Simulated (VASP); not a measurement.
Computed with PBEsol GGA, VASP's PBE PAW potentials (set 64) (plane waves; VASP 6.6.1).

Input for VASP

File KPOINTS:
```
Automatic mesh
0
Gamma
6 6 6
0 0 0
```

### POSCAR
```
LaAlO3
1
    3.7332495406     0.0000000000     0.0000000000
    0.0000000000     3.7332495406     0.0000000000
    0.0000000000     0.0000000000     3.7332495406
La Al O
1 1 3
Direct
  0.0000000000   0.0000000000   0.0000000000
  0.5000000000   0.5000000000   0.5000000000
  0.5000000000   0.0000000000   0.5000000000
  0.0000000000   0.5000000000   0.5000000000
  0.5000000000   0.5000000000   0.0000000000
```

**INCAR**
```
LASPH=.TRUE.   # aspherical one-centre terms
LREAL=.FALSE.
EDIFF=1E-7   # SCF stop (eV)
NELM=100
SIGMA=0.05
ISIF=2   # forces and stress, cell fixed
LCHARG=.FALSE.
LWAVE=.FALSE.
ENCUT=520   # plane-wave cut-off (eV)
LMAXMIX=6
GGA=PS   # PBEsol
ISMEAR=0   # Gaussian
SYSTEM=LaAlO3
PREC=Accurate
ALGO=Normal
```

POTCAR, in this order: La Al O (PBE.64 set). Program: vasp_std.

Q: Estimate the energy per atom (σ→0), pressure, band gap (on the k-mesh).

A: 
| Property | Result |
|---|---|
| energy per atom (σ→0) | -8.411 eV/atom |
| band gap (on the k-mesh) | 3.48 eV |
| pressure | 6.75 GPa |

**OSZICAR**
```
...
DAV:  10    -0.420552574334E+02   -0.49121E-03   -0.22675E-03  1148   0.413E-01    0.458E-02
DAV:  11    -0.420553054780E+02   -0.48045E-04   -0.29094E-04  1512   0.163E-01    0.267E-02
DAV:  12    -0.420553325435E+02   -0.27066E-04   -0.92161E-05  1264   0.708E-02    0.158E-02
DAV:  13    -0.420553364566E+02   -0.39131E-05   -0.44222E-05  1424   0.488E-02    0.491E-03
DAV:  14    -0.420553369015E+02   -0.44490E-06   -0.44869E-06  1248   0.142E-02    0.261E-03
DAV:  15    -0.420553368893E+02    0.12249E-07   -0.21360E-06  1384   0.114E-02    0.586E-04
DAV:  16    -0.420553369183E+02   -0.29038E-07   -0.94083E-08   768   0.269E-03
   1 F= -.42055337E+02 E0= -.42055337E+02  d E =-.944152E-20
```

The compound is LaAlO3 in the cubic perovskite structure, the ideal cubic form; the compound distorts at low or room temperature. This cell is one point of a volume scan, at 0.97 of the reference volume.
